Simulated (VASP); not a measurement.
All values below come from PBE GGA, VASP's PBE PAW potentials (set 64) (plane waves; VASP).

VASP ran on this input.

**KPOINTS**
```
Automatic mesh
0
Gamma
8 8 8
0 0 0
```

**INCAR**
```
SYSTEM = NaBr
PREC = Accurate
ENCUT = 520
EDIFF = 1E-7
NELM = 100
ALGO = Normal
LREAL = .FALSE.
LASPH = .TRUE.
ISMEAR = 0
SIGMA = 0.05
GGA = PE
LMAXMIX = 4
LWAVE = .FALSE.
LCHARG = .FALSE.
ISIF = 2
```

**POSCAR**
```
NaBr
1
    0.0000000000     2.9571199984     2.9571199984
    2.9571199984     0.0000000000     2.9571199984
    2.9571199984     2.9571199984     0.0000000000
Na Br
1 1
Direct
  0.0000000000   0.0000000000   0.0000000000
  0.5000000000   0.5000000000   0.5000000000
```

POTCAR, in this order: Na_pv Br (PBE.64 set). Program: vasp_std.

**Question.** What does the run give for the energy per atom (σ→0), pressure, band gap (on the k-mesh)?

**Answer.** 
```json
{
  "energy per atom (σ→0)": "-3.053 eV/atom",
  "band gap (on the k-mesh)": "4.24 eV",
  "pressure": "1.37 GPa"
}
```

OSZICAR:
```
...
DAV:   7    -0.610334295793E+01    0.10926E-01   -0.85798E-02   733   0.192E+00    0.561E-01
DAV:   8    -0.610696818506E+01   -0.36252E-02   -0.61395E-03   668   0.810E-01    0.111E-01
DAV:   9    -0.610693764031E+01    0.30545E-04   -0.10177E-04   752   0.111E-01    0.564E-02
DAV:  10    -0.610698879226E+01   -0.51152E-04   -0.99223E-05   677   0.103E-01    0.108E-02
DAV:  11    -0.610698874470E+01    0.47560E-07   -0.72654E-06   722   0.315E-02    0.148E-03
DAV:  12    -0.610698908170E+01   -0.33700E-06   -0.47550E-07   713   0.764E-03    0.641E-04
DAV:  13    -0.610698913784E+01   -0.56144E-07   -0.95667E-08   686   0.258E-03
   1 F= -.61069891E+01 E0= -.61069891E+01  d E =-.199305E-14
```

The compound is NaBr in the rock salt structure. This cell is one point of a volume scan, at 0.94 of the reference volume.
